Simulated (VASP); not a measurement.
These are PBE GGA, VASP's PBE PAW potentials (set 64) (plane waves; VASP) values and carry that method's errors.

VASP ran on this input.

File POSCAR:
```
RbCl(100) slab
4.737220
  0.9999999497   0.0000000000   0.0000000000
  0.0000000000   0.9999999497   0.0000000000
  0.0000000000   0.0000000000   7.4665308016
Rb Cl
6 6
Cart
  0.0000000000   0.4999999748   1.9673197739
  0.4999999748   0.0000000000   2.6720002694
  0.0000000000   0.4999999748   3.3797492327
  0.4999999748   0.0000000000   4.0867815689
  0.0000000000   0.4999999748   4.7945305322
  0.4999999748   0.0000000000   5.4992110276
  0.0000000000   0.4999999748   2.6714650154
  0.4999999748   0.0000000000   1.9651454149
  0.0000000000   0.4999999748   4.0867127028
  0.4999999748   0.0000000000   3.3798180988
  0.0000000000   0.4999999748   5.5013853867
  0.4999999748   0.0000000000   4.7950657861
```

**KPOINTS**
```
Automatic
0
G
4 4 1
0 0 0
```

### INCAR
```
LCHARG = .FALSE.
NELM = 100   # most electronic steps
SIGMA = 0.05
LDIPOL = .TRUE.
EDIFF = 1E-6   # SCF stop (eV)
LORBIT = 11
IDIPOL = 3
DIPOL = 0.5 0.5 0.5
LASPH = .TRUE.
SYSTEM = RbCl(100) slab
LREAL = .FALSE.
ALGO = Normal   # blocked Davidson
LWAVE = .FALSE.
LVHAR = .TRUE.
ENCUT = 400   # plane-wave cut-off (eV)
ISMEAR = 0
LMAXMIX = 4
NELMIN = 4
PREC = Normal
GGA = PE   # PBE
```

POTCAR, in this order: Rb_sv Cl (PBE.64 set). Program: vasp_std. Read from the step before: WAVECAR.

The run wrote:

**OUTCAR**
```
 ion  position               nearest neighbor table
   1  0.000  0.500  0.263-   7 3.34   8 3.35   8 3.35   8 3.35   8 3.35   2 4.73   2 4.73   2 4.73
                             2 4.73
   2  0.500  0.000  0.358-   8 3.35   7 3.35   7 3.35   7 3.35   7 3.35  10 3.35   1 4.73   1 4.73
                             1 4.73   1 4.73   3 4.74   3 4.74   3 4.74   3 4.74
   3  0.000  0.500  0.453-   9 3.35  10 3.35  10 3.35  10 3.35  10 3.35   7 3.36   4 4.74   4 4.74
                             4 4.74   4 4.74   2 4.74   2 4.74   2 4.74   2 4.74
   4  0.500  0.000  0.547-  10 3.35   9 3.35   9 3.35   9 3.35   9 3.35  12 3.36   3 4.74   3 4.74
                             3 4.74   3 4.74   5 4.74   5 4.74   5 4.74   5 4.74
   5  0.000  0.500  0.642-  11 3.35  12 3.35  12 3.35  12 3.35  12 3.35   9 3.35   6 4.73   6 4.73
                             6 4.73   6 4.73   4 4.74   4 4.74   4 4.74   4 4.74
   6  0.500  0.000  0.737-  12 3.34  11 3.35  11 3.35  11 3.35  11 3.35   5 4.73   5 4.73   5 4.73
                             5 4.73
   7  0.000  0.500  0.358-   1 3.34   2 3.35   2 3.35   2 3.35   2 3.35   3 3.36
   8  0.500  0.000  0.263-   2 3.35   1 3.35   1 3.35   1 3.35   1 3.35
   9  0.000  0.500  0.547-   3 3.35   4 3.35   4 3.35   4 3.35   4 3.35   5 3.35
  10  0.500  0.000  0.453-   4 3.35   3 3.35   3 3.35   3 3.35   3 3.35   2 3.35
  11  0.000  0.500  0.737-   5 3.35   6 3.35   6 3.35   6 3.35   6 3.35
  12  0.500  0.000  0.642-   6 3.34   5 3.35   5 3.35   5 3.35   5 3.35   4 3.36
  LATTYP: Found a simple tetragonal cell.
 ALAT       =     4.7372197616
 C/A-ratio  =     7.4665311773
 Subroutine PRICEL returns:
 Original cell was already a primitive cell.
 Subroutine GETGRP returns: Found 16 space group operations
...
```

File OSZICAR:
```
       N       E                     dE             d eps       ncg     rms          rms(c)
DAV:   1    -0.397603934336E+02   -0.39760E+02   -0.60406E-05   763   0.500E-02    0.823E-03
DAV:   2    -0.397603934543E+02   -0.20676E-07   -0.25873E-05   732   0.158E-02    0.530E-03
DAV:   3    -0.397603922081E+02    0.12462E-05   -0.20426E-06   608   0.602E-03    0.315E-03
DAV:   4    -0.397603907251E+02    0.14830E-05   -0.16497E-06   536   0.807E-03    0.143E-03
DAV:   5    -0.397603904081E+02    0.31694E-06   -0.13916E-06   542   0.468E-03
   1 F= -.39760390E+02 E0= -.39760390E+02  d E =-.217271E-19
```

OUTCAR:
```
------------------------ aborting loop because EDIFF is reached ----------------------------------------
  FORCE on cell =-STRESS in cart. coord.  units (eV):
  Direction    XX          YY          ZZ          XY          YZ          ZX
  --------------------------------------------------------------------------------------
  Total       -0.8047031     -0.8047031     -0.2581353      0.0000000      0.0000000      0.0000000
  in kB       -1.6242646     -1.6242646     -0.5210370      0.0000000      0.0000000      0.0000000
  external PRESSURE =      -1.2565221 kB  Pullay stress =       0.0000000 kB
  volume of cell :      793.76
      direct lattice vectors                 reciprocal lattice vectors
     4.737219762  0.000000000  0.000000000     0.211094281  0.000000000  0.000000000
     0.000000000  4.737219762  0.000000000     0.000000000  0.211094281  0.000000000
     0.000000000  0.000000000 35.370599044     0.000000000  0.000000000  0.028272069
 POSITION                                       TOTAL-FORCE (eV/Angst)
 -----------------------------------------------------------------------------------
      0.00000      2.36861      9.31963        -0.000000      0.000000      0.026914
      2.36861      0.00000     12.65785         0.000000      0.000000     -0.016111
      0.00000      2.36861     16.01062        -0.000000     -0.000000     -0.002693
      2.36861      0.00000     19.35998         0.000000      0.000000      0.002693
      0.00000      2.36861     22.71275        -0.000000      0.000000      0.016111
      2.36861      0.00000     26.05097         0.000000      0.000000     -0.026914
      0.00000      2.36861     12.65532        -0.000000      0.000000     -0.012704
      2.36861      0.00000      9.30933        -0.000000      0.000000      0.000531
      0.00000      2.36861     19.35966        -0.000000     -0.000000     -0.000801
      2.36861      0.00000     16.01094        -0.000000      0.000000      0.000801
      0.00000      2.36861     26.06127        -0.000000      0.000000     -0.000531
      2.36861      0.00000     22.71528         0.000000      0.000000      0.012704
 -----------------------------------------------------------------------------------
    total drift:                                0.000000      0.000000      0.000000
  FREE ENERGIE OF THE ION-ELECTRON SYSTEM (eV)
  ---------------------------------------------------
  free  energy   TOTEN  =       -39.7603904081 eV

  energy  without entropy=      -39.7603904081  energy(sigma->0) =      -39.76039041

 total charge

# of ion       s       p       d       tot
------------------------------------------
    1        1.937   5.355   0.018   7.310
    2        1.938   5.357   0.020   7.315
    3        1.938   5.357   0.020   7.314
    4        1.938   5.357   0.020   7.314
    5        1.938   5.357   0.020   7.315
    6        1.937   5.355   0.018   7.310
    7        1.589   3.555   0.000   5.143
    8        1.588   3.546   0.000   5.135
    9        1.589   3.555   0.000   5.143
   10        1.589   3.555   0.000   5.143
   11        1.588   3.546   0.000   5.135
   12        1.589   3.555   0.000   5.143
--------------------------------------------------
tot         21.159  53.448   0.114  74.721
```
(Selected blocks of OUTCAR.)

**OUTCAR**
```
 val. band max:       -3.6941409258   @ k =   0.0000   0.0000   0.0000

 cond. band min:       1.0042858598   @ k =   0.0000   0.0000   0.0000


 Fermi energy:        -3.3767832195

 k-point     1 :       0.0000    0.0000    0.0000
  band No.  band energies     occupation
      1     -28.0747      2.00000
      2     -28.0747      2.00000
      3     -27.8581      2.00000
      4     -27.8505      2.00000
      5     -27.8225      2.00000
      6     -27.8224      2.00000
      7     -15.7690      2.00000
      8     -15.7639      2.00000
      9     -15.7567      2.00000
     10     -15.7299      2.00000
     11     -15.5431      2.00000
     12     -15.5430      2.00000
     13     -12.2505      2.00000
     14     -12.2472      2.00000
     15     -12.1321      2.00000
     16     -12.1321      2.00000
     17     -12.1321      2.00000
     18     -12.1321      2.00000
     19     -12.0548      2.00000
     20     -11.9791      2.00000
     21     -11.9791      2.00000
     22     -11.9470      2.00000
     23     -11.9470      2.00000
     24     -11.9468      2.00000
     25     -11.9144      2.00000
     26     -11.9144      2.00000
     27     -11.9054      2.00000
     28     -11.9054      2.00000
     29     -11.8946      2.00000
     30     -11.8880      2.00000
     31      -4.2548      2.00000
     32      -4.2239      2.00000
     33      -4.1588      2.00000
     34      -4.0202      2.00000
     35      -3.9045      2.00000
     36      -3.9045      2.00000
     37      -3.8883      2.00000
     38      -3.8883      2.00000
     39      -3.8584      2.00000
     40      -3.8584      2.00000
     41      -3.8369      2.00000
     42      -3.8222      2.00000
     43      -3.8222      2.00000
     44      -3.7828      2.00000
     45      -3.6944      2.00000
     46      -3.6944      2.00000
     47      -3.6941      2.00000
     48      -3.6941      2.00000
     49       1.0043      0.00000
     50       1.1297      0.00000
     51       1.5000      0.00000
...
```

The cell is a thin slab with vacuum, built from RbCl (rock salt): (100) face.
